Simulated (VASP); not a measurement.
# RbHPd (P4/mmm) in VASP: single point with LDA

Aim: the single point of RbHPd with LDA.

Everything below comes from runs of VASP 6.6.1. Logs are shortened: lines on timing, memory, paths and dates and some standing lists are left out, and cuts for length are marked.

### Step 1. The structure

The structure is tetragonal, space group P4/mmm (No. 123). Conventional cell: a = 3.650 Å, b = 3.650 Å, c = 5.127 Å, α = 90.00°, β = 90.00°, γ = 90.00°. Rb (site symmetry 4/mmm) has 2 H at 2.56 Å as nearest neighbours. H (site symmetry 4/mmm) has 2 Rb at 2.56 Å and 4 Pd at 2.58 Å as nearest neighbours. Pd (site symmetry 4/mmm) is surrounded by 4 H at 2.58 Å.

The cell was built by a generator and needn't be a form met in nature.

### Step 2. Single point, LDA

Contents of INCAR:

```
PREC = Accurate ; ENCUT = 520
EDIFF = 1E-7 ; ISMEAR = 0
SIGMA = 0.1 ; LREAL = False
LASPH = True ; NELM = 60
ALGO = Normal ; ISIF = 2
LWAVE = False ; LCHARG = False
NBANDS = 17
```

Contents of KPOINTS:

```
Automatic mesh
0
Gamma
  6 6 4
```

Contents of POSCAR:

```
RbHPd
1.0
    3.6495500000      0.0000000000      0.0000000000
    0.0000000000      3.6495500000      0.0000000000
    0.0000000000      0.0000000000      5.1265200000
Rb H Pd
1 1 1
Direct
    0.5000000000      0.5000000000      0.5000000000
    0.5000000000      0.5000000000      0.0000000000
    0.0000000000      0.0000000000      0.0000000000
```

Potentials or basis: VASP PAW LDA potentials, release 64 (Rb_sv, H, Pd).

Launch:

```
$ cat potpaw_LDA.64/Rb_sv/POTCAR potpaw_LDA.64/H/POTCAR potpaw_LDA.64/Pd/POTCAR > POTCAR
$ mpirun -np 1 vasp_std > vasp.out
```

OUTCAR:

```text
PREC = Accurate
   ENCUT = 520
   EDIFF = 1E-7
   ISMEAR = 0
   LREAL = False
   LASPH = True
   NELM = 60
   ISIF = 2

 ion  position               nearest neighbor table
   1  0.500  0.500  0.500-   2 2.56   2 2.56   3 3.64   3 3.64   3 3.64   3 3.64   3 3.64   3 3.64
                             3 3.64   3 3.64
   2  0.500  0.500  0.000-   1 2.56   1 2.56
   3  0.000  0.000  0.000-   1 3.64   1 3.64   1 3.64   1 3.64   1 3.64   1 3.64   1 3.64   1 3.64

  LATTYP: Found a simple tetragonal cell.
 ALAT       =     3.6495500000
 C/A-ratio  =     1.4046992095

  Lattice vectors:

 A1 = (   3.6495500000,   0.0000000000,   0.0000000000)
 A2 = (   0.0000000000,   3.6495500000,   0.0000000000)
 A3 = (   0.0000000000,   0.0000000000,   5.1265200000)

Analysis of symmetry for initial positions (statically):
=====================================================================
 Subroutine PRICEL returns:
 Original cell was already a primitive cell.

 Routine SETGRP: Setting up the symmetry group for a
 simple tetragonal supercell.

 Subroutine GETGRP returns: Found 16 space group operations
 (whereof 16 operations were pure point group operations)
 out of a pool of 16 trial point group operations.

The static configuration has the point symmetry D_4h.

Analysis of symmetry for dynamics (positions and initial velocities):
=====================================================================
 Subroutine PRICEL returns:
 Original cell was already a primitive cell.

 Routine SETGRP: Setting up the symmetry group for a
 simple tetragonal supercell.

 Subroutine GETGRP returns: Found 16 space group operations
 (whereof 16 operations were pure point group operations)
 out of a pool of 16 trial point group operations.

The dynamic configuration has the point symmetry D_4h.

 Subroutine INISYM returns: Found 16 space group operations
 (whereof 16 operations are pure point group operations),
 and found     1 'primitive' translations

----------------------------------------------------------------------------------------

                                     Primitive cell

  volume of cell :      68.2812

  direct lattice vectors                    reciprocal lattice vectors
     3.649550000  0.000000000  0.000000000     0.274006384  0.000000000  0.000000000
     0.000000000  3.649550000  0.000000000     0.000000000  0.274006384  0.000000000
     0.000000000  0.000000000  5.126520000     0.000000000  0.000000000  0.195064098
[... 87 lines left out ...]
   LREAL  =      F    real-space projection
   EDIFFG = 0.1E-05   stopping-criterion for IOM
   NSW    =      0    number of steps for IOM
   IBRION =     -1    ionic relax: 0-MD 1-quasi-New 2-CG
   NFREE  =      0    steps in history (QN), initial steepest desc. (CG)
   ISIF   =      2    stress and relaxation
   ISYM   =      2    0-nonsym 1-usesym 2-fastsym
   POTIM  = 0.5000    time-step for ionic-motion
   TEBEG  =    0.0;   TEEND  =   0.0 temperature during run
   PSTRESS=    0.0 pullay stress
   NELECT =      20.0000    total number of electrons
   NUPDOWN=      -1.0000    fix difference up-down
   EMIN   =  10.00;   EMAX   =-10.00  energy-range for DOS
   EFERMI =   0.00;   METHOD = LEGACY
   ISMEAR =     0;   SIGMA  =   0.10  broadening in eV -4-tet -1-fermi 0-gaus
   EFERMI_NEDOS =   21; number of points for ismear=-14 and -15
   IALGO  =     38    algorithm
   IMIX   =      4    mixing-type and parameters
     AMIX     =   0.40;   BMIX     =  1.00
     AMIX_MAG =   1.60;   BMIX_MAG =  1.00
  volume/ion in A,a.u.               =      22.76       153.59
  Fermi-wavevector in a.u.,A,eV,Ry     =   1.087221  2.054549 16.082752  1.182049
  Thomas-Fermi vector in A             =   2.223375
   LORBIT       =      0    0 simple, 1 ext, 2 COOP (PROOUT), +10 PAW based schemes
   GGA     = CA    functional components
   LHFCALC =     F    Hartree Fock is set to
   AEXX    =    0.0000 exact exchange contribution
   IVDW    =     0    specifies the selected vdW correction
   LEPSILON=     F    determine dielectric tensor
   LRPA    =     F    only Hartree local field effects (RPA)
 non-spin polarized calculation
 Gauss-broadening in eV      SIGMA  =   0.10
  energy-cutoff  :      520.00
  volume of cell :       68.28
 maximum number of plane-waves:      1868
 NGX is ok and might be reduce to    28
   NGX = 13   NGY = 13   NGZ = 19

 number of electron      20.0000005 magnetization

 Free energy of the ion-electron system (eV)
  ---------------------------------------------------
  ext. energy  EPLUGINS =         0.00000000
  ---------------------------------------------------
  free energy    TOTEN  =        -9.44781601 eV

  energy without entropy =       -9.43964984  energy(sigma->0) =       -9.44373292

 E-fermi :   2.2599     XC(G=0):  -9.1762

 val. band max:        2.2030011932   @ k =   0.5000   0.3333   0.2500
 cond. band min:       2.2865868911   @ k =   0.5000   0.1667   0.5000
 fundamental gap:      0.0835856979
 Fermi energy:         2.2598500781

 k-point     1 :       0.0000    0.0000    0.0000
  band No.  band energies     occupation
      1     -25.3038      2.00000
      2      -9.4243      2.00000
      3      -9.1425      2.00000
      4      -9.1425      2.00000
      5      -2.9664      2.00000
      6      -0.1282      2.00000
[... 457 lines left out ...]
      4      -9.0486      2.00000
      5      -0.1791      2.00000
      6      -0.1089      2.00000
[... 9 lines left out ...]
     16       8.9560      0.00000
     17      10.3284      0.00000

 [... further k-points ...]

------------------------ aborting loop because EDIFF is reached ----------------------------------------

  FORCE on cell =-STRESS in cart. coord.  units (eV):
  Direction    XX          YY          ZZ          XY          YZ          ZX
  --------------------------------------------------------------------------------------
  -------------------------------------------------------------------------------------
  Total       -4.8701541     -4.8701541     -0.0866958      0.0000000      0.0000000      0.0000000
  in kB     -114.2752017   -114.2752017     -2.0342648      0.0000000      0.0000000      0.0000000
  external PRESSURE =     -76.8615561 kB  Pullay stress =       0.0000000 kB

 VOLUME and BASIS-vectors are now :
 -----------------------------------------------------------------------------
  energy-cutoff  :      520.00
  volume of cell :       68.28
      direct lattice vectors                 reciprocal lattice vectors
     3.649550000  0.000000000  0.000000000     0.274006384  0.000000000  0.000000000
     0.000000000  3.649550000  0.000000000     0.000000000  0.274006384  0.000000000
     0.000000000  0.000000000  5.126520000     0.000000000  0.000000000  0.195064098

 POSITION                                       TOTAL-FORCE (eV/Angst)
 -----------------------------------------------------------------------------------
      1.82478      1.82478      2.56326         0.000000      0.000000      0.000000
      1.82478      1.82478      0.00000         0.000000      0.000000      0.000000
      0.00000      0.00000      0.00000         0.000000      0.000000      0.000000
 -----------------------------------------------------------------------------------
    total drift:                               -0.000000      0.000000      0.000000

  FREE ENERGIE OF THE ION-ELECTRON SYSTEM (eV)
  ---------------------------------------------------
  free  energy   TOTEN  =        -9.4478160066 eV

  energy  without entropy=       -9.4396498374  energy(sigma->0) =       -9.44373292
```

stdout:

```text
POSCAR found type information on POSCAR RbH Pd
 POSCAR found :  3 types and       3 ions
 scaLAPACK will be used
 LDA part: xc-table for (Slater(with rela. corr.)+CA(PZ))
 , standard interpolation
 POSCAR, INCAR and KPOINTS ok, starting setup
 FFT: planning ... GRIDC
 FFT: planning ... GRID_SOFT
 FFT: planning ... GRID
 WAVECAR not read
 entering main loop
```

Wall time 14 s (1 thread of Intel Xeon 6975P-C (Granite Rapids), shared host); peak memory 0.18 GiB.

Results:

* Free energy: -9.4478 eV
* Pressure: -7.7 GPa
* Band gap on the k mesh: none (metal or under the smearing width)
